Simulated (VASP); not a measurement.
BaLiF$_{3}$ (space group Pm-3m): the band gap from VASP (plane waves, PAW) at several levels of theory. Gaps are without spin-orbit coupling. Each level names its cell: its own relaxed one, PBE's, or the starting one. A gap is the smallest over the k-mesh and a band path; hybrids may have named points in place of the path, and GW has the mesh alone.

```csv
level,band gap (eV)
PBEsol (own cell),6.52
r2SCAN (own cell),7.32
HSE06 (PBE cell),8.63
```

The cell of the PBEsol (own cell) run:

```cif
data_BaF3Li
_chemical_formula_sum 'Ba1 Li1 F3'
_space_group_name_H-M_alt 'P 1'
_space_group_IT_number 1
_cell_length_a 3.97210
_cell_length_b 3.97210
_cell_length_c 3.97210
_cell_angle_alpha 90.000
_cell_angle_beta 90.000
_cell_angle_gamma 90.000
loop_
_space_group_symop_operation_xyz
  'x, y, z'
loop_
_atom_site_label
_atom_site_type_symbol
_atom_site_fract_x
_atom_site_fract_y
_atom_site_fract_z
_atom_site_occupancy
Ba1 Ba 0.00000 0.00000 0.00000 1
Li1 Li 0.50000 0.50000 0.50000 1
F1 F 0.00000 0.50000 0.50000 1
F2 F 0.50000 0.00000 0.50000 1
F3 F 0.50000 0.50000 0.00000 1
```

Only levels that ran to the end are used. Left out are those held back, those with too coarse a band path, GW runs whose mesh misses a band edge, hybrids' fits of cells that aren't cubic and levels without matching references; a question may draw on a part of the rest.

The structure comes from a computed database's BaLiF3 entry (Pm-3m); how it stands against other phases isn't given here.
